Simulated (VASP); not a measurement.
# BaMgAlGe2 (a cell with a defect) in VASP: a series of runs, part 2 of 2

VASP 6.6.1.

## (3) Single point, PBE

INCAR reads:

```
  ALGO = Fast
  EDIFF = 1E-6
  ENCUT = 520
  GGA = PE
  ISIF = 2
  ISMEAR = -5
  LASPH = T
  LCHARG = F
  LREAL = F
  LWAVE = F
  NBANDS = 30
  NELM = 100
  PREC = Accurate
  SIGMA = 0.1
```

KPOINTS reads:

```
k-points
0
Gamma
  3 4 3
```

POSCAR reads:

```
BaMgAlGe2
1.0
    0.0128790000      4.8613260000      0.0893520000
    4.6788950000      0.0128790000     -0.0435070000
    2.3986640000      2.3287130000     -5.7074290000
Mg Al Ge Ba
1 1 2 1
Direct
    0.7248353838      0.3195829916      0.5657901998
    0.1838851396      0.7824290311      0.4942599137
    0.4082632013      0.2905255645      0.2590893794
    0.5501168948      0.6650772594      0.7677442029
    0.9976506456      0.0348083891      0.0225268982
```

Potentials or basis: VASP PAW PBE potentials, release 64 (Mg, Al, Ge_d, Ba_sv).

Command:

```sh
> cat potpaw_PBE.64/Mg/POTCAR potpaw_PBE.64/Al/POTCAR potpaw_PBE.64/Ge_d/POTCAR potpaw_PBE.64/Ba_sv/POTCAR > POTCAR
> mpirun -np 1 vasp_std > vasp.out
```

OUTCAR:

```text
EDIFF = 1E-6
   ENCUT = 520
   GGA = PE
   ISIF = 2
   ISMEAR = -5
   LASPH = T
   LREAL = F
   NELM = 100
   PREC = Accurate

 ion  position               nearest neighbor table
   1  0.725  0.320  0.566-   4 2.44   4 2.85   2 2.91   3 2.97   2 3.41   2 3.44   5 3.51   5 3.64
                             5 3.71   5 4.10
   2  0.184  0.782  0.494-   3 2.32   4 2.86   1 2.91   4 2.93   5 3.33   1 3.41   1 3.44   5 3.75
                             5 3.92   5 3.97
   3  0.408  0.291  0.259-   2 2.32   4 2.89   1 2.97   5 3.23   5 3.37
   4  0.550  0.665  0.768-   1 2.44   1 2.85   2 2.86   3 2.89   2 2.93   5 3.48   5 3.48
   5  0.998  0.035  0.023-   3 3.23   2 3.33   3 3.37   4 3.48   4 3.48   1 3.51   1 3.64   1 3.71
                             2 3.75   2 3.92   2 3.97   1 4.10

  LATTYP: Found a triclinic cell.
 ALAT       =     4.6791149963
 B/A-ratio  =     2.0121999902
 C/A-ratio  =     3.1338574747
 COS(alpha) =     0.0046486791
 COS(beta)  =     0.6237666723
 COS(gamma) =     0.7580356207

  Lattice vectors:

 A1 = (   4.6788950000,   0.0128790000,  -0.0435070000)
 A2 = (   7.0775590000,   2.3415920000,  -5.7509360000)
 A3 = (   9.2522360000,   0.2425370000,  11.3736890000)

Analysis of symmetry for initial positions (statically):
=====================================================================
 Subroutine PRICEL returns:
 Original cell was already a primitive cell.

 Routine SETGRP: Setting up the symmetry group for a
 triclinic supercell.

 Subroutine GETGRP returns: Found  1 space group operations
 (whereof  1 operations were pure point group operations)
 out of a pool of  2 trial point group operations.

The static configuration has the point symmetry C_1 .

Analysis of symmetry for dynamics (positions and initial velocities):
=====================================================================
 Subroutine PRICEL returns:
 Original cell was already a primitive cell.
[... 130 lines left out ...]
     AMIX_MAG =   1.60;   BMIX_MAG =  1.00
  volume/ion in A,a.u.               =      26.06       175.84
  Fermi-wavevector in a.u.,A,eV,Ry     =   1.131363  2.137965 17.415203  1.279981
  Thomas-Fermi vector in A             =   2.268061
   LORBIT       =      0    0 simple, 1 ext, 2 COOP (PROOUT), +10 PAW based schemes
   GGA     = PE    functional components
   LHFCALC =     F    Hartree Fock is set to
   AEXX    =    0.0000 exact exchange contribution
   IVDW    =     0    specifies the selected vdW correction
   LEPSILON=     F    determine dielectric tensor
   LRPA    =     F    only Hartree local field effects (RPA)
 non-spin polarized calculation
 RMM-DIIS sequential band-by-band and
 Fermi weights with tetrahedron method with Bloechl corrections
  energy-cutoff  :      520.00
  volume of cell :      130.28
 maximum number of plane-waves:      3519
   NGX = 19   NGY = 17   NGZ = 25

 number of electron      43.0000013 magnetization

 Free energy of the ion-electron system (eV)
  ---------------------------------------------------
  ext. energy  EPLUGINS =         0.00000000
  ---------------------------------------------------
  free energy    TOTEN  =       -17.05608285 eV

  energy without entropy =      -17.05608285  energy(sigma->0) =      -17.05608285

 E-fermi :   4.0700     XC(G=0):  -9.2903

 val. band max:        4.0381190355   @ k =   0.3333   0.0000   0.3333
 cond. band min:       4.0279306105   @ k =   0.0000   0.2500   0.3333
 fundamental gap:     -0.0101884250
 Fermi energy:         4.0699887029

 k-point     1 :       0.0000    0.0000    0.0000
  band No.  band energies     occupation
      1     -24.0403      2.00000
      2     -20.2165      2.00000
      3     -20.2029      2.00000
      4     -20.1831      2.00000
      5     -20.1709      2.00000
      6     -20.1569      2.00000
[... 616 lines left out ...]
     29       8.5061      0.00000
     30       8.9930      0.00000

------------------------ aborting loop because EDIFF is reached ----------------------------------------

  FORCE on cell =-STRESS in cart. coord.  units (eV):
  Direction    XX          YY          ZZ          XY          YZ          ZX
  --------------------------------------------------------------------------------------
  -------------------------------------------------------------------------------------
  Total        1.9159956     -1.4872753      1.4813792      0.5280391     -0.1562277      0.9963099
  in kB       23.5622946    -18.2900311     18.2175222      6.4936539     -1.9212378     12.2522970
  external PRESSURE =       7.8299286 kB  Pullay stress =       0.0000000 kB

 VOLUME and BASIS-vectors are now :
 -----------------------------------------------------------------------------
  energy-cutoff  :      520.00
  volume of cell :      130.28
      direct lattice vectors                 reciprocal lattice vectors
     0.012879000  4.861326000  0.089352000     0.000213453  0.204171817  0.083394742
     4.678895000  0.012879000 -0.043507000     0.214561865 -0.002209280  0.089272603
     2.398664000  2.328713000 -5.707429000    -0.001632236  0.003213230 -0.174585176

 POSITION                                       TOTAL-FORCE (eV/Angst)
 -----------------------------------------------------------------------------------
      2.86177      4.84534     -3.17835        -1.720668     -0.104947      1.233381
      4.84883      2.05499     -2.83856        -1.364573      0.178930     -1.469476
      1.98607      2.59179     -1.45489         2.340123      0.167534      0.519659
      4.96047      4.47072     -4.36163         1.203493     -0.126006     -0.517948
      0.22975      4.90281     -0.04094        -0.458375     -0.115512      0.234385
 -----------------------------------------------------------------------------------
    total drift:                               -0.000252      0.001492     -0.001530

  FREE ENERGIE OF THE ION-ELECTRON SYSTEM (eV)
  ---------------------------------------------------
  free  energy   TOTEN  =       -17.0560828509 eV

  energy  without entropy=      -17.0560828509  energy(sigma->0) =      -17.05608285
```

stdout:

```text
POSCAR found type information on POSCAR MgAlGeBa
 POSCAR found :  4 types and       5 ions
 scaLAPACK will be used
 LDA part: xc-table for (Slater+PW92), standard interpolation
 POSCAR, INCAR and KPOINTS ok, starting setup
 FFT: planning ... GRIDC
 FFT: planning ... GRID_SOFT
 FFT: planning ... GRID
 WAVECAR not read
 entering main loop
WARNING in EDDRMM: call to ZHEGV failed, returncode =   6  3     19
WARNING in EDDRMM: call to ZHEGV failed, returncode =   8  4     14
WARNING in EDDRMM: call to ZHEGV failed, returncode =   6  3     14
WARNING in EDDRMM: call to ZHEGV failed, returncode =   8  4     14
 -----------------------------------------------------------------------------
|                                                                             |
|           W    W    AA    RRRRR   N    N  II  N    N   GGGG   !!!           |
|           W    W   A  A   R    R  NN   N  II  NN   N  G    G  !!!           |
|           W    W  A    A  R    R  N N  N  II  N N  N  G       !!!           |
|           W WW W  AAAAAA  RRRRR   N  N N  II  N  N N  G  GGG   !            |
|           WW  WW  A    A  R   R   N   NN  II  N   NN  G    G                |
|           W    W  A    A  R    R  N    N  II  N    N   GGGG   !!!           |
|                                                                             |
|     Tetrahedron method does not include variations of the Fermi             |
|     occupations, so forces and stress will be inaccurate. We suggest        |
|     using a different smearing scheme ISMEAR = 1 or 2 for metals in         |
|     relaxations.                                                            |
|                                                                             |
 -----------------------------------------------------------------------------
```

It took 1.8 min on 1 thread of AMD EPYC 9R45 (Zen 5), shared host; peak memory 0.25 GiB.

What came out:

```yaml
Free_energy: -17.0561 eV
Pressure: 0.8 GPa
Largest_force: 2.403 eV/Å
Band_gap_on_the_k_mesh: none (metal or under the smearing width)
```

Forces in eV/Å, atoms in the order of the input:
```
Mg  -1.721 -0.105  1.233
Al  -1.365  0.179 -1.469
Ge   2.340  0.168  0.520
Ge   1.203 -0.126 -0.518
Ba  -0.458 -0.116  0.234
```

Stress tensor (GPa, compression positive):
```
 2.36  0.65  1.23
 0.65 -1.83 -0.19
 1.23 -0.19  1.82
```

Caveat: the k mesh is coarse (spacing up to 0.46 Å⁻¹), so the values aren't converged; tetrahedron occupations give inexact forces and stress in metals.

## (4) Single point, PBE

INCAR reads:

```
SYSTEM = BaMgAlGe2
PREC = Accurate
ENCUT = 520
EDIFF = 1E-6
ISMEAR = -5
SIGMA = 0.1
LREAL = .False.
LASPH = .True.
NELM = 100
ALGO = Normal
ISIF = 2
LWAVE = .False.
LCHARG = .False.
GGA = PE
NBANDS = 30
```

KPOINTS reads:

```
Automatic mesh
0
Gamma
  3 4 3
  0 0 0
```

POSCAR reads:

```
BaMgAlGe2
1.0
    0.0128790000      4.8613260000      0.0893520000
    4.6788950000      0.0128790000     -0.0435070000
    2.3986640000      2.3287130000     -5.7074290000
Mg Al Ge Ba
1 1 2 1
Direct
    0.7558003029      0.3093183576      0.5486741499
    0.1444232467      0.7484155231      0.5082222121
    0.4000956767      0.2674430984      0.2803806586
    0.5328672199      0.6975611267      0.7423352897
    0.9946981943      0.0246779392      0.0276453040
```

Command:

```sh
> cat potpaw_PBE.64/Mg/POTCAR potpaw_PBE.64/Al/POTCAR potpaw_PBE.64/Ge_d/POTCAR potpaw_PBE.64/Ba_sv/POTCAR > POTCAR
> mpirun -np 1 vasp_std > vasp.out
```

Run time: 48 s. Hardware: 1 thread of AMD EPYC 9R45 (Zen 5), shared host; peak memory 0.26 GiB.

It converged, with:

- Free energy: -17.2221 eV
- Pressure: 0.4 GPa
- Largest force: 1.778 eV/Å
- Band gap on the k mesh: none (metal or under the smearing width)

Forces on the atoms (eV/Å):
```
Mg  -1.009 -0.525  0.540
Al  -0.472  0.686 -0.989
Ge   1.754  0.013  0.288
Ge   0.010  0.009 -0.238
Ba  -0.283 -0.183  0.399
```

Stress tensor (GPa, compression positive):
```
 1.41  1.77  1.71
 1.77 -1.41 -0.90
 1.71 -0.90  1.29
```

Levels at points of the mesh, in eV from the Fermi level:
| k point | band 18 | band 19 | band 20 | band 21 | band 22 | band 23 | band 24 | band 25 | band 26 | band 27 |
| --- | --- | --- | --- | --- | --- | --- | --- | --- | --- | --- |
| (0.00, 0.00, 0.00) | -2.86 | -2.14 | -1.58 | -0.97 | 0.23 | 0.44 | 0.83 | 1.68 | 2.78 | 3.73 |
| (0.00, 0.50, 0.00) | -3.16 | -2.37 | -1.47 | -0.74 | -0.38 | -0.14 | 1.17 | 1.60 | 2.91 | 3.28 |

Caveat: the k mesh is coarse (spacing up to 0.46 Å⁻¹), so the values aren't converged; tetrahedron occupations give inexact forces and stress in metals. The run has no spin-orbit coupling, so splittings on Ba are missing.

## (5) Molecular dynamics, PBE

INCAR reads:

```
SYSTEM = BaMgAlGe2
PREC = Accurate
ENCUT = 520
EDIFF = 1E-5
ISMEAR = -5
SIGMA = 0.1
LREAL = .False.
LASPH = .True.
NELM = 100
ALGO = Fast
ISIF = 2
LWAVE = .False.
LCHARG = .False.
GGA = PE
NBANDS = 30
IBRION = 0
NSW = 40
POTIM = 1.0
TEBEG = 2000.0
TEEND = 2000.0
ISYM = 0
NELMIN = 4
RANDOM_SEED = 394960 0 0
MDALGO = 3
LANGEVIN_GAMMA = 10 10 10 10
```

KPOINTS reads:

```
regular mesh
0
Gamma
  3 4 3
  0 0 0
```

POSCAR reads:

```
BaMgAlGe2
1.0
    0.0128790000      4.8613260000      0.0893520000
    4.6788950000      0.0128790000     -0.0435070000
    2.3986640000      2.3287130000     -5.7074290000
Mg Al Ge Ba
1 1 2 1
Direct
    0.7042000000      0.2607500000      0.5324330000
    0.2473260000      0.7554120000      0.5115000000
    0.3906540000      0.3903110000      0.2160310000
    0.5819180000      0.6205550000      0.8154310000
    0.9903950000      0.0100580000      0.0190060000
```

Command:

```sh
> cat potpaw_PBE.64/Mg/POTCAR potpaw_PBE.64/Al/POTCAR potpaw_PBE.64/Ge_d/POTCAR potpaw_PBE.64/Ba_sv/POTCAR > POTCAR
> mpirun -np 1 vasp_std > vasp.out
```

Wall time 12 min (1 thread of AMD EPYC 9R45 (Zen 5), shared host); peak memory 0.35 GiB.

Step by step:
```csv
step,potential energy change (eV),largest force (eV/Å),pressure (GPa),volume (Å³),temperature (K)
1,0.0000,2.9601,-1.25,130.28,2517
2,-0.0163,2.8855,-1.22,130.28,2582
3,-0.0354,2.8092,-1.35,130.28,2642
4,-0.0549,2.7344,-1.45,130.28,2822
5,-0.0760,2.6456,-1.50,130.28,2899
6,-0.0948,2.5503,-1.57,130.28,2918
7,-0.1110,2.4702,-1.62,130.28,3129
8,-0.1262,2.3815,-1.61,130.28,3119
9,-0.1433,2.2753,-1.57,130.28,2791
10,-0.1551,2.1934,-1.59,130.28,2734
11,-0.1648,2.1007,-1.68,130.28,3018
12,-0.1732,2.0032,-1.66,130.28,3127
13,-0.1781,1.9112,-1.64,130.28,2956
14,-0.1816,1.8217,-1.57,130.28,2602
15,-0.1792,1.7449,-1.53,130.28,2414
16,-0.1744,1.6675,-1.55,130.28,2402
17,-0.1707,1.5751,-1.58,130.28,2331
18,-0.1635,1.5041,-1.43,130.28,2301
19,-0.1578,1.4179,-1.48,130.28,2371
20,-0.1471,1.3529,-1.41,130.28,2281
21,-0.1351,1.2907,-1.37,130.28,2050
22,-0.1221,1.2390,-1.24,130.28,1871
23,-0.1065,1.3003,-1.15,130.28,1761
24,-0.0875,1.3617,-1.11,130.28,1634
25,-0.0658,1.4208,-1.04,130.28,1670
26,-0.0498,1.4672,-1.01,130.28,1882
27,-0.0334,1.5118,-0.95,130.28,2013
28,-0.0143,1.5558,-0.91,130.28,1919
29,0.0061,1.5990,-0.81,130.28,1717
30,0.0230,1.6361,-0.69,130.28,1544
31,0.0388,1.6724,-0.68,130.28,1489
32,0.0523,1.7077,-0.59,130.28,1626
33,0.0703,1.7494,-0.58,130.28,1708
34,0.0883,1.7860,-0.51,130.28,1731
35,0.1051,1.8188,-0.39,130.28,1775
36,0.1223,1.8498,-0.36,130.28,1729
37,0.1341,1.8690,-0.27,130.28,1714
38,0.1416,1.8712,-0.28,130.28,1775
39,0.1542,1.8820,-0.24,130.28,1748
40,0.1674,1.8894,-0.19,130.28,1726
```

Caveat: the k mesh is coarse (spacing up to 0.46 Å⁻¹), so the values aren't converged. The run has no spin-orbit coupling, so splittings on Ba are missing.
